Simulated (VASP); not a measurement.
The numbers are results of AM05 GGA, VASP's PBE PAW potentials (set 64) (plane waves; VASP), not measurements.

A VASP calculation is set up with these files.

INCAR:
```
ALGO = Normal
EDIFF = 1E-7
ENCUT = 520
GGA = AM
ICHARG = 11
ISMEAR = 0
LASPH = .True.
LCHARG = .False.
LMAXMIX = 6
LORBIT = 11
LREAL = .False.
LWAVE = .False.
NELM = 100
PREC = Accurate
SIGMA = 0.05
SYSTEM = HfC
```

KPOINTS:
```
k-points along high-symmetry lines
15
Line-mode
Reciprocal
  0.000000   0.000000   0.000000 ! GAMMA
  0.500000   0.000000   0.500000 ! X

  0.500000   0.000000   0.500000 ! X
  0.625000   0.250000   0.625000 ! U

  0.375000   0.375000   0.750000 ! K
  0.000000   0.000000   0.000000 ! GAMMA

  0.000000   0.000000   0.000000 ! GAMMA
  0.500000   0.500000   0.500000 ! L

  0.500000   0.500000   0.500000 ! L
  0.500000   0.250000   0.750000 ! W

  0.500000   0.250000   0.750000 ! W
  0.500000   0.000000   0.500000 ! X
```

### POSCAR
```
HfC
2.2999150
  0.0000000000   1.0000000927   1.0000000927
  1.0000000927   0.0000000000   1.0000000927
  1.0000000927   1.0000000927   0.0000000000
Hf C
1 1
Cart
  0.0000000000   0.0000000000   0.0000000000
  1.0000000927   1.0000000927   1.0000000927
```

POTCAR, in this order: Hf_pv C (PBE.64 set). Program: vasp_std. Read from the step before: CHGCAR.

The resulting files:

### OUTCAR
```
 ion  position               nearest neighbor table
   1  0.000  0.000  0.000-   2 2.30   2 2.30   2 2.30   2 2.30   2 2.30   2 2.30
   2  0.500  0.500  0.500-   1 2.30   1 2.30   1 2.30   1 2.30   1 2.30   1 2.30
  LATTYP: Found a face centered cubic cell.
 ALAT       =     4.5998304264
 Subroutine PRICEL returns:
 Original cell was already a primitive cell.
 Subroutine GETGRP returns: Found 48 space group operations
The static configuration has the point symmetry O_h .
The dynamic configuration has the point symmetry O_h .
 Subroutine INISYM returns: Found 48 space group operations
   k-points           NKPTS =     90   k-points in BZ     NKDIM =     90   number of bands    NBANDS=     11
   number of dos      NEDOS =    301   number of ions     NIONS =      2
   total plane-waves  NPLWV =  13824
   dimension x,y,z NGX =    24 NGY =   24 NGZ =   24
   dimension x,y,z NGXF=    48 NGYF=   48 NGZF=   48
   ions per type =               1   1
   PREC   = accura    normal or accurate (medium, high low for compatibility)
   ISTART =      0    job   : 0-new  1-cont  2-samecut
   ICHARG =     11    charge: 1-file 2-atom 10-const
   ISPIN  =      1    spin polarized calculation?
   LNONCOLLINEAR =      F non collinear calculations
   LSORBIT =      F    spin-orbit coupling
   INIWAV =      1    electr: 0-lowe 1-rand  2-diag
   ENCUT  =  520.0 eV  38.22 Ry    6.18 a.u.   6.05  6.05  6.05*2*pi/ulx,y,z
   NELM   =    100;   NELMIN=  2; NELMDL= -5     # of ELM steps
   EDIFF  = 0.1E-06   stopping-criterion for ELM
   LREAL  =      F    real-space projection
   NLSPLINE    = F    spline interpolate recip. space projectors
   LMAXMIX     =    6 max onsite mixed and CHGCAR
   VOSKOWN=      0    Vosko Wilk Nusair interpolation
   EDIFFG = 0.1E-05   stopping-criterion for IOM
   NSW    =      0    number of steps for IOM
   NBLOCK =      1;   KBLOCK =      1    inner block; outer block
   IBRION =     -1    ionic relax: 0-MD 1-quasi-New 2-CG
   NFREE  =      0    steps in history (QN), initial steepest desc. (CG)
   ISIF   =      2    stress and relaxation
   ISYM   =      2    0-nonsym 1-usesym 2-fastsym
   TEIN   =    0.0    initial temperature
   TEBEG  =    0.0;   TEEND  =   0.0 temperature during run
...
```

File OSZICAR:
```
       N       E                     dE             d eps       ncg     rms          rms(c)
DAV:   1     0.253465969640E+02    0.25347E+02   -0.78861E+03  1980   0.121E+03
DAV:   2    -0.171108166567E+02   -0.42457E+02   -0.39896E+02  2522   0.214E+02
DAV:   3    -0.186644403175E+02   -0.15536E+01   -0.14772E+01  2581   0.295E+01
DAV:   4    -0.186849149108E+02   -0.20475E-01   -0.20353E-01  2352   0.315E+00
DAV:   5    -0.186853182409E+02   -0.40333E-03   -0.40323E-03  2638   0.336E-01
DAV:   6    -0.186853327338E+02   -0.14493E-04   -0.14493E-04  2457   0.391E-02
DAV:   7    -0.186853329874E+02   -0.25360E-06   -0.25313E-06  2620   0.543E-03
DAV:   8    -0.186853329938E+02   -0.63940E-08   -0.68171E-08  1839   0.832E-04
   1 F= -.18685333E+02 E0= -.18684994E+02  d E =-.678855E-03
```

**OUTCAR**
```
 val. band max:        6.3708542078   @ k =   0.5625   0.1250   0.5625

 cond. band min:       6.4480753632   @ k =   0.0714   0.0000   0.0714



 k-point     1 :       0.0000    0.0000    0.0000
  band No.  band energies     occupation
      1     -23.3105      2.00000
      2     -23.3105      2.00000
      3     -23.3105      2.00000
      4      -6.3795      2.00000
      5       7.1113      0.00000
      6       7.1113      0.00000
      7       7.1113      0.00000
      8       7.4176      0.00000
      9       7.4176      0.00000
     10       7.4176      0.00000
     11       9.5268      0.00000

 k-point     2 :       0.0357    0.0000    0.0357
  band No.  band energies     occupation
      1     -23.3203      2.00000
      2     -23.3138      2.00000
      3     -23.3138      2.00000
      4      -6.3338      2.00000
      5       6.6796      0.00000
      6       6.8037      0.00000
      7       6.8037      0.00000
      8       7.3497      0.00000
      9       7.7908      0.00000
     10       7.7908      0.00000
     11       9.5475      0.00000

 k-point     3 :       0.0714    0.0000    0.0714
  band No.  band energies     occupation
      1     -23.3491      2.00000
      2     -23.3237      2.00000
      3     -23.3237      2.00000
      4      -6.1995      2.00000
      5       5.8299      2.00000
      6       6.4481      0.13281
      7       6.4481      0.13281
      8       7.1576      0.00000
      9       8.3403      0.00000
     10       8.3403      0.00000
     11       9.6092      0.00000

 k-point     4 :       0.1071    0.0000    0.1071
  band No.  band energies     occupation
      1     -23.3949      2.00000
      2     -23.3395      2.00000
      3     -23.3395      2.00000
      4      -5.9856      2.00000
      5       4.9272      2.00000
      6       6.1551      2.00000
      7       6.1551      2.00000
      8       6.8710      0.00000
      9       8.9482      0.00000
     10       8.9482      0.00000
...
```

The density is held fixed in this step, so its total energy and stress have no physical meaning. Unless said otherwise, spin-orbit coupling is left out, though it shifts the bands of the heavy elements here.

The compound is HfC in the rock salt structure. It was relaxed first. It is a metal at this level: bands 6 and 7 cross the Fermi level between Γ and X, so the lines "val. band max" and "cond. band min" only give the nearest levels on the sampled path and don't mark a band gap.
